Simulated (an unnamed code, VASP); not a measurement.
# Cross-check of Te2Pd between VASP and the unnamed code, part 2 of 2

Wanted: the spread between two codes on one cell, functional and k mesh. The cell is taken from a series of runs on this material, whose earlier steps may have relaxed, scaled, displaced or heated it; both programs get it as it stands.

VASP 6.6.1 and the unnamed code.

So far: The structure; the unnamed code: zone-centre phonons, PBEsol.

## (3) VASP: zone-centre phonons, PBEsol

Level of this step: PBEsol; plane waves and PAW (Pd, Te) (VASP).

The same cell, functional and mesh now go to VASP, with its own data sets.

Lines of VASP's logs that name or quote its potential files are left out.

INCAR

```
SYSTEM = Te2Pd
PREC = Accurate
ENCUT = 500
EDIFF = 1E-08
NELM = 120
ISMEAR = 0
SIGMA = 0.01
LREAL = .FALSE.
ALGO = Normal
GGA = PS
NBANDS = 17
LASPH = .TRUE.
LORBIT = 11
LWAVE = .FALSE.
LCHARG = .FALSE.
ISIF = 2
IBRION = 8
GGA_COMPAT = .FALSE.
EFERMI = MIDGAP
NELMDL = -8
KPAR = 2
```

POSCAR

```
Te2Pd
1.0
    4.0832950509      0.0000000000      0.0000000000
   -2.0416475254      3.5362372452      0.0000000000
    0.0000000000      0.0000000000     30.4240000000
Pd Te
1 2
Direct
    0.0000000000      0.0000000000      0.3286878780
    0.3333333333      0.6666666667      0.3713946995
    0.6666666667      0.3333333333      0.2859810565
```

KPOINTS

```
Automatic mesh
0
Gamma
12 12 1
0 0 0
```

PAW data sets: Pd and Te (PBE family, release 64).

Command:

```sh
> mpirun -np 2 vasp_std
```

Numbers of over 12 decimals in the logs are rounded to 6 here.

Log:

```text
[banner, memory and clock lines left out]
running    2 mpi-ranks, on    1 nodes
 distrk:  each k-point on    1 cores,    2 groups
 distr:  one band on    1 cores,    1 groups

 POSCAR found type information on POSCAR PdTe
 POSCAR found :  2 types and       3 ions
|                                                                             |
|               ----> ADVICE to this user running VASP <----                  |
|                                                                             |
|     You enforced a specific xc type in the INCAR file but a different       |
|     [... a line on the potential file left out ...]
|     I HOPE YOU KNOW WHAT YOU ARE DOING!                                     |
|                                                                             |

 LDA part: xc-table for (Slater+PW92), standard interpolation
 POSCAR, INCAR and KPOINTS ok, starting setup
 FFT: planning ... GRIDC
 FFT: planning ... GRID_SOFT
 FFT: planning ... GRID
 WAVECAR not read
 entering main loop
       N       E                     dE             d eps       ncg     rms          rms(c)
DAV:   1     0.156735220166E+03    0.15674E+03   -0.62240E+03   646   0.849E+02
DAV:   2     0.206328482683E+01   -0.15467E+03   -0.14656E+03  1026   0.149E+02
DAV:   3    -0.137204589323E+02   -0.15784E+02   -0.15668E+02   769   0.594E+01
DAV:   4    -0.140559869211E+02   -0.33553E+00   -0.33528E+00  1029   0.102E+01
DAV:   5    -0.140591814710E+02   -0.31945E-02   -0.31945E-02  1009   0.986E-01
DAV:   6    -0.140592538667E+02   -0.72396E-04   -0.72395E-04  1086   0.962E-02
DAV:   7    -0.140592559667E+02   -0.21000E-05   -0.21000E-05   985   0.153E-02
DAV:   8    -0.140592560378E+02   -0.71011E-07   -0.70863E-07  1087   0.206E-03    0.105E+01
DAV:   9    -0.138437202491E+02    0.21554E+00   -0.32910E+00   657   0.176E+01    0.698E+00
DAV:  10    -0.136997409175E+02    0.14398E+00   -0.16529E+00   736   0.139E+01    0.333E+00
DAV:  11    -0.136039465799E+02    0.95794E-01   -0.24439E-01   864   0.514E+00    0.719E-01
DAV:  12    -0.136000436995E+02    0.39029E-02   -0.33023E-02   878   0.143E+00    0.259E-01
DAV:  13    -0.136000550970E+02   -0.11397E-04   -0.20421E-03   847   0.305E-01    0.160E-01
DAV:  14    -0.136000461476E+02    0.89494E-05   -0.30705E-04   857   0.128E-01    0.108E-01
[...]
DAV:  25    -0.136003234562E+02   -0.13221E-05   -0.26100E-08   693   0.108E-03    0.617E-04
DAV:  26    -0.136003238115E+02   -0.35534E-06   -0.28983E-09   741   0.302E-04    0.329E-04
DAV:  27    -0.136003243238E+02   -0.51227E-06   -0.83512E-09   664   0.519E-04    0.179E-04
DAV:  28    -0.136003244977E+02   -0.17391E-06   -0.75316E-10   695   0.119E-04    0.249E-04
DAV:  29    -0.136003246280E+02   -0.13032E-06   -0.76071E-10   581   0.155E-04    0.951E-05
DAV:  30    -0.136003246536E+02   -0.25532E-07    0.54234E-10   668   0.593E-05    0.398E-05
DAV:  31    -0.136003246670E+02   -0.13473E-07    0.53133E-10   546   0.729E-05    0.100E-05
DAV:  32    -0.136003246701E+02   -0.30780E-08    0.62521E-10   651   0.158E-05
   1 F= -.13600325E+02 E0= -.13600325E+02  d E =-.144209-150
 Linear response reoptimize wavefunctions to high precision
DAV:   1    -0.136003246707E+02   -0.56320E-09    0.63235E-10   663   0.665E-06
DAV:   2    -0.136003246706E+02    0.10004E-09    0.64984E-10   623   0.225E-06
DAV:   3    -0.136003246706E+02   -0.56389E-10    0.64038E-10   530   0.114E-06
 Linear response DOF=           4
 Linear response progress:
  Degree of freedom:   1/  4
       N       E                     dE             d eps       ncg     rms          rms(c)
RMM:   1    -0.257024542246E+00   -0.25702E+00   -0.25452E-01  2649   0.341E+00
RMM:   2    -0.254040466771E+00    0.29841E-02   -0.64847E-03  2241   0.509E-01    0.175E-01
RMM:   3    -0.254150678962E+00   -0.11021E-03   -0.24235E-04  2197   0.108E-01    0.107E-01
RMM:   4    -0.254705729248E+00   -0.55505E-03   -0.47487E-04  2274   0.125E-01    0.191E-02
RMM:   5    -0.254618360117E+00    0.87369E-04   -0.17163E-05  2292   0.280E-02    0.999E-03
RMM:   6    -0.254564951453E+00    0.53409E-04   -0.10925E-05  2364   0.180E-02    0.196E-03
RMM:   7    -0.254566898338E+00   -0.19469E-05   -0.77569E-07  2505   0.536E-03    0.135E-03
RMM:   8    -0.254562984646E+00    0.39137E-05   -0.33104E-07  2534   0.172E-03    0.108E-03
RMM:   9    -0.254550862955E+00    0.12122E-04   -0.87286E-07  2490   0.176E-03    0.204E-04
RMM:  10    -0.254551335720E+00   -0.47276E-06   -0.57333E-07  2579   0.461E-04    0.107E-04
RMM:  11    -0.254552416097E+00   -0.10804E-05   -0.53442E-08  2572   0.150E-04    0.212E-05
RMM:  12    -0.254552637112E+00   -0.22101E-06   -0.40017E-08  2638   0.718E-05    0.136E-05
RMM:  13    -0.254552631097E+00    0.60142E-08   -0.50294E-08  2591   0.291E-05    0.494E-06
 first order change of Fermi-energy   0.99222E-04
 force on displaced ion       1 direction 1 :  -9.091   0.000   0.000
 Linear response progress:
  Degree of freedom:   2/  4
       N       E                     dE             d eps       ncg     rms          rms(c)
RMM:   1    -0.277563454717E+00   -0.27756E+00   -0.25593E-01  1218   0.341E+00
RMM:   2    -0.274881432697E+00    0.26820E-02   -0.67086E-03  1012   0.537E-01    0.180E-01
RMM:   3    -0.274877851449E+00    0.35812E-05   -0.34862E-04  1040   0.134E-01    0.105E-01
RMM:   4    -0.275331817929E+00   -0.45397E-03   -0.70475E-04  1102   0.150E-01    0.270E-02
RMM:   5    -0.275300849914E+00    0.30968E-04   -0.34145E-05  1109   0.309E-02    0.155E-02
RMM:   6    -0.275239219613E+00    0.61630E-04   -0.13760E-05  1085   0.204E-02    0.512E-03
RMM:   7    -0.275222301285E+00    0.16918E-04   -0.81720E-07  1116   0.581E-03    0.143E-03
RMM:   8    -0.275205216651E+00    0.17085E-04   -0.10754E-07  1149   0.208E-03    0.728E-04
RMM:   9    -0.275202892555E+00    0.23241E-05   -0.44148E-08  1163   0.914E-04    0.440E-04
RMM:  10    -0.275203381459E+00   -0.48890E-06    0.47092E-10  1173   0.212E-04    0.344E-04
RMM:  11    -0.275204450065E+00   -0.10686E-05   -0.12110E-08  1161   0.359E-04    0.446E-05
RMM:  12    -0.275204500912E+00   -0.50848E-07   -0.17166E-08  1189   0.955E-05    0.161E-05
RMM:  13    -0.275204489344E+00    0.11568E-07   -0.44248E-08  1169   0.624E-05    0.118E-05
RMM:  14    -0.275204479526E+00    0.98189E-08   -0.23517E-08  1207   0.305E-05    0.626E-06
 first order change of Fermi-energy   0.17619E-02
 force on displaced ion       1 direction 3 :   0.000  -0.000 -10.323
 Linear response progress:
  Degree of freedom:   3/  4
       N       E                     dE             d eps       ncg     rms          rms(c)
RMM:   1    -0.431347357602E-01   -0.43135E-01    0.36781E-02  6077   0.105E+00
RMM:   2    -0.426315962809E-01    0.50314E-03   -0.20330E-03  4172   0.240E-01    0.731E-02
RMM:   3    -0.425943918821E-01    0.37204E-04   -0.10266E-04  4141   0.601E-02    0.482E-02
RMM:   4    -0.425529083674E-01    0.41484E-04   -0.17501E-05  4325   0.250E-02    0.140E-02
RMM:   5    -0.425452622021E-01    0.76462E-05   -0.13099E-06  4459   0.745E-03    0.394E-03
RMM:   6    -0.425415816686E-01    0.36805E-05   -0.90107E-08  4507   0.251E-03    0.959E-04
RMM:   7    -0.425413333924E-01    0.24828E-06    0.49777E-08  4581   0.721E-04    0.454E-04
RMM:   8    -0.425412469452E-01    0.86447E-07    0.37106E-09  4559   0.358E-04    0.207E-04
RMM:   9    -0.425411982141E-01    0.48731E-07   -0.57457E-10  4526   0.171E-04    0.325E-05
RMM:  10    -0.425411901913E-01    0.80228E-08   -0.11157E-08  4635   0.514E-05    0.140E-05
 first order change of Fermi-energy   0.12547E-03
 force on displaced ion       2 direction 1 :  -5.507  -0.000  -0.000
 Linear response progress:
  Degree of freedom:   4/  4
       N       E                     dE             d eps       ncg     rms          rms(c)
RMM:   1    -0.732351286232E-01   -0.73235E-01    0.33809E-02  1466   0.100E+00
RMM:   2    -0.726090230891E-01    0.62611E-03   -0.15793E-03  1060   0.220E-01    0.141E-01
RMM:   3    -0.724943259839E-01    0.11470E-03   -0.11456E-04  1097   0.625E-02    0.919E-02
RMM:   4    -0.724212088101E-01    0.73117E-04   -0.80302E-05  1144   0.489E-02    0.292E-02
RMM:   5    -0.723932016835E-01    0.28007E-04   -0.42855E-05  1144   0.418E-02    0.142E-02
RMM:   6    -0.724051560696E-01   -0.11954E-04   -0.72057E-06  1146   0.162E-02    0.728E-03
RMM:   7    -0.724119796226E-01   -0.68236E-05   -0.51516E-07  1158   0.338E-03    0.121E-03
RMM:   8    -0.724113695871E-01    0.61004E-06   -0.84701E-08  1162   0.128E-03    0.733E-04
RMM:   9    -0.724116840729E-01   -0.31449E-06    0.36569E-08  1168   0.806E-04    0.550E-04
RMM:  10    -0.724131765092E-01   -0.14924E-05    0.15463E-08  1149   0.398E-04    0.262E-04
RMM:  11    -0.724148640396E-01   -0.16875E-05    0.81248E-09  1131   0.275E-04    0.129E-04
RMM:  12    -0.724169802865E-01   -0.21162E-05    0.41285E-08  1178   0.376E-04    0.165E-04
RMM:  13    -0.724171683142E-01   -0.18803E-06    0.11938E-07  1203   0.152E-04    0.607E-05
RMM:  14    -0.724175027346E-01   -0.33442E-06    0.11495E-07  1202   0.961E-05    0.268E-05
RMM:  15    -0.724175269528E-01   -0.24218E-07   -0.89561E-08  1229   0.796E-05    0.285E-05
RMM:  16    -0.724175429142E-01   -0.15961E-07   -0.27522E-08  1206   0.302E-05    0.177E-05
RMM:  17    -0.724175662014E-01   -0.23287E-07   -0.25491E-08  1212   0.272E-05    0.362E-06
RMM:  18    -0.724175786252E-01   -0.12424E-07   -0.24082E-08  1125   0.128E-05    0.543E-06
RMM:  19    -0.724175868154E-01   -0.81902E-08   -0.64653E-09  1066   0.805E-06    0.257E-06
 first order change of Fermi-energy  -0.72786E+00
 force on displaced ion       2 direction 3 :  -0.000   0.000  -7.018
 Linear response finished
```

Hardware: 2 MPI ranks of Intel Xeon 6975P-C (Granite Rapids), shared host.

From OUTCAR (step 3):

```text
ion  position               nearest neighbor table
   1  0.000  0.000  0.329-   3 2.69   2 2.69   3 2.69   2 2.69   3 2.69   2 2.69
   2  0.333  0.667  0.371-   1 2.69   1 2.69   1 2.69   3 3.51   3 3.51   3 3.51
   3  0.667  0.333  0.286-   1 2.69   1 2.69   1 2.69   2 3.51   2 3.51   2 3.51

  LATTYP: Found a hexagonal cell.
 ALAT       =     4.0832950509
 C/A-ratio  =     7.4508453640

 Subroutine GETGRP returns: Found 12 space group operations
 (whereof  6 operations were pure point group operations)

The static configuration has the point symmetry C_3v.
 The point group associated with its full space group is D_3d.

 Found     19 irreducible k-points:

   k-points           NKPTS =     19   k-points in BZ     NKDIM =     19   number of bands    NBANDS=     17

   dimension x,y,z NGX =    30 NGY =   30 NGZ =  224
   dimension x,y,z NGXF=    60 NGYF=   60 NGZF=  448

   ENCUT  =  500.0 eV  36.75 Ry    6.06 a.u.   7.44  7.44 55.47*2*pi/ulx,y,z

   NELECT =      22.0000    total number of electrons

 k-points in reciprocal lattice and weights: Automatic mesh
   0.00000000  0.00000000  0.00000000       0.007
   0.08333333  0.00000000  0.00000000       0.042
   0.16666667  0.00000000  0.00000000       0.042
   0.25000000  0.00000000  0.00000000       0.042
   0.33333333  0.00000000  0.00000000       0.042
   0.41666667  0.00000000  0.00000000       0.042
   0.50000000  0.00000000  0.00000000       0.021
   0.08333333  0.08333333  0.00000000       0.042
   0.16666667  0.08333333  0.00000000       0.083
[...]
0.33333333  0.25000000  0.00000000       0.083
   0.33333333  0.33333333  0.00000000       0.014

 average (electrostatic) potential at core
       1 -83.9153       2 -97.0561       3 -97.0561

  Total       -1.6995507     -1.6995507     -0.0083359     -0.0000000      0.0000000      0.0000000
  in kB       -6.1983519     -6.1983519     -0.0304016     -0.0000000      0.0000000      0.0000000
  external PRESSURE =      -4.1423684 kB  Pullay stress =       0.0000000 kB

  energy-cutoff  :      500.00
  volume of cell :      439.31
      direct lattice vectors                 reciprocal lattice vectors
     4.083295051  0.000000000  0.000000000     0.244900255  0.141393228  0.000000000
    -2.041647525  3.536237245  0.000000000     0.000000000  0.282786457  0.000000000
     0.000000000  0.000000000 30.424000000     0.000000000  0.000000000  0.032868788

 POSITION                                       TOTAL-FORCE (eV/Angst)
 -----------------------------------------------------------------------------------
      0.00000      0.00000     10.00000         0.000000      0.000000      0.000000
     -0.00000      2.35749     11.29931         0.000000      0.000000     -0.000771
      2.04165      1.17875      8.70069        -0.000000      0.000000      0.000771
 -----------------------------------------------------------------------------------
    total drift:                               -0.000000     -0.000000     -0.000050

 Eigenvectors and eigenvalues of the dynamical matrix
 ----------------------------------------------------

   1 f  =    5.795901 THz    36.416721 2PiTHz  193.330452 cm-1    23.969910 meV
             X         Y         Z           dx          dy          dz
      0.000000  0.000000 10.000000    -0.000000    0.000000   -0.840090
     -0.000000  2.357491 11.299312     0.000000   -0.000000    0.383568
      2.041648  1.178746  8.700688     0.000000   -0.000000    0.383568

   2 f  =    5.438596 THz    34.171709 2PiTHz  181.412046 cm-1    22.492217 meV
             X         Y         Z           dx          dy          dz
      0.000000  0.000000 10.000000     0.720461    0.432231    0.000000
     -0.000000  2.357491 11.299312    -0.328840   -0.197283   -0.000000
      2.041648  1.178746  8.700688    -0.328840   -0.197283   -0.000000

   3 f  =    5.438596 THz    34.171709 2PiTHz  181.412046 cm-1    22.492217 meV
             X         Y         Z           dx          dy          dz
      0.000000  0.000000 10.000000     0.432231   -0.720461   -0.000000
     -0.000000  2.357491 11.299312    -0.197283    0.328840    0.000000
      2.041648  1.178746  8.700688    -0.197283    0.328840    0.000000

   4 f  =    4.123196 THz    25.906804 2PiTHz  137.535013 cm-1    17.052161 meV
             X         Y         Z           dx          dy          dz
      0.000000  0.000000 10.000000     0.000000   -0.000000    0.000000
     -0.000000  2.357491 11.299312    -0.000000    0.000000    0.707107
      2.041648  1.178746  8.700688     0.000000   -0.000000   -0.707107

   5 f  =    3.521005 THz    22.123126 2PiTHz  117.448081 cm-1    14.561700 meV
             X         Y         Z           dx          dy          dz
      0.000000  0.000000 10.000000    -0.000000    0.000000    0.000000
     -0.000000  2.357491 11.299312    -0.606358   -0.363772   -0.000000
      2.041648  1.178746  8.700688     0.606358    0.363772    0.000000

   6 f  =    3.521005 THz    22.123126 2PiTHz  117.448081 cm-1    14.561700 meV
             X         Y         Z           dx          dy          dz
      0.000000  0.000000 10.000000    -0.000000   -0.000000    0.000000
     -0.000000  2.357491 11.299312    -0.363772    0.606358   -0.000000
      2.041648  1.178746  8.700688     0.363772   -0.606358    0.000000

   7 f/i=    0.000243 THz     0.001529 2PiTHz    0.008116 cm-1     0.001006 meV
             X         Y         Z           dx          dy          dz
      0.000000  0.000000 10.000000    -0.000000   -0.000000   -0.542447
     -0.000000  2.357491 11.299312    -0.000000   -0.000000   -0.594033
      2.041648  1.178746  8.700688    -0.000000   -0.000000   -0.594033

   8 f/i=    0.001035 THz     0.006505 2PiTHz    0.034536 cm-1     0.004282 meV
             X         Y         Z           dx          dy          dz
      0.000000  0.000000 10.000000    -0.524484    0.137947    0.000000
     -0.000000  2.357491 11.299312    -0.574550    0.151115    0.000000
      2.041648  1.178746  8.700688    -0.574550    0.151115    0.000000

   9 f/i=    0.001035 THz     0.006505 2PiTHz    0.034536 cm-1     0.004282 meV
             X         Y         Z           dx          dy          dz
      0.000000  0.000000 10.000000     0.137947    0.524484   -0.000000
     -0.000000  2.357491 11.299312     0.151115    0.574550   -0.000000
      2.041648  1.178746  8.700688     0.151115    0.574550   -0.000000

 ELASTIC MODULI CONTR FROM IONIC RELAXATION (kBar)
 Direction    XX          YY          ZZ          XY          YZ          ZX
 --------------------------------------------------------------------------------
 XX        -102.8928    -60.3699    -94.4945     -0.0000     42.1855      0.0000
 YY         -60.3699   -102.8928    -94.4945     -0.0000    -42.1855     -0.0000
 ZZ         -94.4945    -94.4945   -109.3846     -0.0000      0.0000     -0.0000
 XY          -0.0000     -0.0000     -0.0000    -21.2614     -0.0000     37.7854
 YZ          42.1855    -42.1855      0.0000     -0.0000    -83.7017     -0.0000
 ZX           0.0000     -0.0000     -0.0000     37.7854     -0.0000    -67.1514
 --------------------------------------------------------------------------------
```

## (4) Comparison

Known differences besides the potentials themselves: fixed occupations in the unnamed code, narrow Gaussian smearing in VASP; the unnamed code cuts the interaction across the vacuum, VASP repeats the sheet without a dipole correction; the data sets hold 50 valence electrons in the unnamed code (on its PAW soft_1 files) and 22 in VASP; the cutoff is 420 eV in the unnamed code and 500 eV in VASP; the unnamed code makes its cores anew for this functional, VASP keeps those of its PBE data sets. Total energies have different zeros and are not compared.

Both answers:

```
                  quantity  unnamed  VASP  difference
optical mode 1 to 2 (cm⁻¹)   117.6  117.4     +0.13 %
     optical mode 3 (cm⁻¹)   137.3  137.5     -0.17 %
optical mode 4 to 5 (cm⁻¹)   181.7  181.4     +0.17 %
     optical mode 6 (cm⁻¹)   193.4  193.3     +0.05 %
```

Modes are paired by rising frequency, not by their patterns, so a pair may set unlike modes beside each other; they are those without the splitting of longitudinal modes. Where the cell holds vacuum, a pressure given here is an average over it and none of the material.

## (5) What came out

| Quantity | Value |
| --- | --- |
| r.m.s. difference of the optical zone-centre modes, each program's sorted by frequency (zone-centre phonons, PBEsol) | 0.22 cm⁻¹ |

**Reading.** The r.m.s. difference of the optical zone-centre modes, each program's sorted by frequency is 0.22 cm⁻¹ (zone-centre phonons, PBEsol). The data sets hold unlike numbers of valence electrons (50 in the unnamed code and 22 in VASP), so part of the differences may come from the potentials. How closely two codes agree says nothing of how well the functional describes the real material.

[Lines on the potential files, build, host, timing and source positions are cut from VASP's logs without a mark.]

[Logs are printed without paths, hosts, clocks, repeated set-up lines and the standing remarks that a program may print on its own settings, such as how far it seeks lower states.]

[Hosts, paths, dates, database ids (printed as entryN), source tags and the programs' standing remarks are cut or masked in the printed files.]

[VASP runs that did not converge can be left out without a line of their own.]
